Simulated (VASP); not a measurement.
A convergence study with VASP on Tb (space group no. 194 when undisturbed): a few settings are varied, all else stays as given below, so the limit is that of these other settings. One atom is moved off its site, so that forces are finite.

```xyz
2
Lattice="1.7946 -3.1083 0.0000 1.7946 3.1083 0.0000 0.0000 0.0000 5.6729" Properties=species:S:1:pos:R:3 pbc="T T T"
Tb     1.7946     1.0361     1.4682
Tb     1.7946    -1.0361     4.2547
```
Starting moments (μB, in the order of the record's atoms Tb Tb): 6.0 6.0.

The numbers are results of PBEsol GGA, VASP's PBE PAW potentials (set 64) (plane waves; VASP 6.6.1), not measurements. The last row used: 300 eV cut-off, 11×11×6 Γ-centred mesh, Gaussian smearing of 0.10 eV, potentials Tb.

```tsv
setting	E (eV/atom)	pressure (GPa)	largest force (eV/Å)	moment (μB)	irreducible k-points
EDIFF = 1E-01	-11.4484	-324.47	0.012	11.816	84
EDIFF = 1E-02	-9.8442	95.90	0.199	12.102	84
EDIFF = 1E-03	-9.7621	34.48	0.154	12.159	84
EDIFF = 1E-04	-9.7617	35.85	0.156	12.156	84
EDIFF = 1E-05	?	?	?	?	84
EDIFF = 1E-06	-9.7607	-2.16	0.157	11.863	84
EDIFF = 1E-07	-9.7607	-2.39	0.157	11.862	84
EDIFF = 1E-08	-9.7607	-2.39	0.157	11.862	84
EDIFF = 1E-10	-9.7607	-2.40	0.157	11.862	84
```

**Question.** Some entries are withheld; supply them.

**Answer.** 
- EDIFF = 1E-05, E (eV/atom): -9.7606
- EDIFF = 1E-05, pressure (GPa): -2.29
- EDIFF = 1E-05, largest force (eV/Å): 0.158
- EDIFF = 1E-05, moment (μB): 11.861

Left out are rungs that failed or repeat a setting and relaxations that didn't move; long series are thinned to 24 rows.

The structure is a typed Tb crystal (space group no. 194). The cell was not relaxed at this level, it is distorted from the ideal structure. The spin order is the one that the start imposed; others were not tried in this run.
